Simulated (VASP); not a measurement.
Method: revPBE GGA, VASP's PBE PAW potentials (set 64) (plane waves; VASP).

VASP ran on this input.

INCAR:
```
LCHARG  =  F
LMAXMIX  =  6   # l cut-off of mixed one-centre charges
ISIF  =  2   # forces and stress, cell fixed
PREC  =  Accurate
NELM  =  100
EDIFF  =  1E-6   # SCF stop (eV)
ENCUT  =  300   # plane-wave cut-off (eV)
LWAVE  =  F
ISMEAR  =  0
GGA  =  RE   # revPBE
LASPH  =  T   # aspherical one-centre terms
SYSTEM  =  Al2Au
SIGMA  =  0.1
ALGO  =  Normal   # blocked Davidson
LREAL  =  F   # projection in real space or not
```

### KPOINTS
```
Automatic mesh
0
Gamma
3 2 1
0 0 0
```

**POSCAR**
```
Al2Au
1
    4.2426410000     0.0000000000     0.0000000000
   -4.2426410000     4.2426410000     0.0000000000
    0.0000000000     0.0000000000    26.5000000000
Al Au
8 4
Direct
  0.5270090000   0.0068850000   0.4150830000
  0.4871950000   0.4975190000   0.4138090000
  0.5073020000   0.5139890000   0.3033550000
  0.5145570000  -0.0039000000   0.3043070000
  0.5055410000  -0.0235960000   0.6443860000
  0.5268050000   0.5046940000   0.6408160000
  0.4633850000   0.4900660000   0.5261420000
  0.5058580000   0.0277200000   0.5295660000
  0.0038940000   0.0016540000   0.4695310000
  0.9483940000   0.4675460000   0.3621260000
  0.0248490000   0.0212610000   0.6960970000
  0.9852120000   0.4961630000   0.5815750000
```

POTCAR, in this order: Al Au (PBE.64 set). Program: vasp_std.

The run wrote:

**OSZICAR**
```
       N       E                     dE             d eps       ncg     rms          rms(c)
DAV:   1     0.325952112805E+03    0.32595E+03   -0.19436E+04   328   0.852E+02
DAV:   2    -0.178051133502E+02   -0.34376E+03   -0.33120E+03   431   0.197E+02
DAV:   3    -0.442255784872E+02   -0.26420E+02   -0.25880E+02   384   0.553E+01
DAV:   4    -0.451287872915E+02   -0.90321E+00   -0.90015E+00   448   0.109E+01
DAV:   5    -0.451610149368E+02   -0.32228E-01   -0.32214E-01   464   0.192E+00    0.175E+01
DAV:   6    -0.415144641241E+02    0.36466E+01   -0.39951E+01   392   0.340E+01    0.859E+00
DAV:   7    -0.446061088910E+02   -0.30916E+01   -0.43917E+01   426   0.346E+01    0.940E+00
DAV:   8    -0.406531680718E+02    0.39529E+01   -0.28001E+01   439   0.196E+01    0.408E+00
DAV:   9    -0.405085511427E+02    0.14462E+00   -0.27677E+00   376   0.672E+00    0.148E+00
DAV:  10    -0.404629859509E+02    0.45565E-01   -0.40070E-01   383   0.330E+00    0.945E-01
DAV:  11    -0.404567155133E+02    0.62704E-02   -0.89794E-02   416   0.148E+00    0.657E-01
DAV:  12    -0.404575028512E+02   -0.78734E-03   -0.26814E-02   440   0.689E-01    0.300E-01
DAV:  13    -0.404558482976E+02    0.16546E-02   -0.22275E-02   392   0.731E-01    0.173E-01
DAV:  14    -0.404548745080E+02    0.97379E-03   -0.53072E-03   384   0.390E-01    0.814E-02
DAV:  15    -0.404545825870E+02    0.29192E-03   -0.83910E-04   384   0.158E-01    0.355E-02
DAV:  16    -0.404545067842E+02    0.75803E-04   -0.11545E-04   440   0.503E-02    0.256E-02
DAV:  17    -0.404544090520E+02    0.97732E-04   -0.67609E-05   392   0.356E-02    0.112E-02
DAV:  18    -0.404543918416E+02    0.17210E-04   -0.68725E-06   344   0.150E-02    0.641E-03
DAV:  19    -0.404543574587E+02    0.34383E-04   -0.22894E-05   351   0.164E-02    0.604E-03
DAV:  20    -0.404543712506E+02   -0.13792E-04   -0.65177E-06   263   0.137E-02    0.297E-03
DAV:  21    -0.404543754197E+02   -0.41692E-05   -0.53008E-06   255   0.730E-03    0.200E-03
DAV:  22    -0.404543896755E+02   -0.14256E-04   -0.83752E-07   256   0.528E-03    0.162E-03
DAV:  23    -0.404544064928E+02   -0.16817E-04   -0.85945E-07   247   0.401E-03    0.116E-03
DAV:  24    -0.404544192902E+02   -0.12797E-04   -0.22178E-07   232   0.213E-03    0.520E-04
DAV:  25    -0.404544353272E+02   -0.16037E-04   -0.59108E-07   239   0.148E-03    0.539E-04
DAV:  26    -0.404544407367E+02   -0.54095E-05   -0.25814E-07   215   0.117E-03    0.256E-04
DAV:  27    -0.404544416791E+02   -0.94241E-06   -0.21499E-08   192   0.448E-04
   1 F= -.40454442E+02 E0= -.40434808E+02  d E =-.392673E-01
```

### OUTCAR
```
------------------------ aborting loop because EDIFF is reached ----------------------------------------
  FORCE on cell =-STRESS in cart. coord.  units (eV):
  Direction    XX          YY          ZZ          XY          YZ          ZX
  --------------------------------------------------------------------------------------
  Total        2.7362155      6.6574915      7.7137235      1.4113081      0.7456887      0.1540214
  in kB        9.1905698     22.3615941     25.9093314      4.7403890      2.5046654      0.5173366
  external PRESSURE =      19.1538318 kB  Pullay stress =       0.0000000 kB
  volume of cell :      477.00
      direct lattice vectors                 reciprocal lattice vectors
     4.242641000  0.000000000  0.000000000     0.235702243  0.235702243  0.000000000
    -4.242641000  4.242641000  0.000000000     0.000000000  0.235702243  0.000000000
     0.000000000  0.000000000 26.500000000     0.000000000  0.000000000  0.037735849
 POSITION                                       TOTAL-FORCE (eV/Angst)
 -----------------------------------------------------------------------------------
      2.20670      0.02921     10.99970        -0.555951     -1.030530      0.058720
     -0.04380      2.11079     10.96594         0.003122      0.138946      0.180321
     -0.02837      2.18067      8.03891        -0.045254      0.080919     -0.408545
     -2.04301      4.22609      8.06414        -0.017412     -0.472884     -0.383002
     -1.99770      4.14253     17.07623        -0.787994      0.482779     -0.095060
      0.09381      2.14124     16.98162        -0.333597      0.045439      0.530964
     -0.11320      2.07917     13.94276         0.404115      0.478339     -0.084608
      2.02857      0.11761     14.03350         0.262499     -1.249017     -0.247433
      0.00950      0.00702     12.44257        -0.015856     -0.290559      0.645475
      2.04007      1.98363      9.59634         0.283181      1.389021     -0.838744
      0.01522      0.09020     18.44657         0.541975     -0.242808     -0.238144
      2.07486      2.10504     15.41174         0.261171      0.670354      0.880056
 -----------------------------------------------------------------------------------
    total drift:                                0.000205     -0.000344     -0.001646
  FREE ENERGIE OF THE ION-ELECTRON SYSTEM (eV)
  ---------------------------------------------------
  free  energy   TOTEN  =       -40.4544416791 eV

  energy  without entropy=      -40.4151743886  energy(sigma->0) =      -40.43480803
```
(Selected blocks of OUTCAR.)

At this cut-off the stress carries a Pulay error, which pulls relaxed volumes low. The cell holds a wide vacuum, so values per volume refer to the whole cell.

The cell is a hypothetical sheet with vacuum, built from a generated structure of the fluorite type, with its atoms displaced and not relaxed. It is a metal, for which the 3 × 2 × 1 k-mesh is coarse, so the energy, forces and stress aren't converged with the mesh.
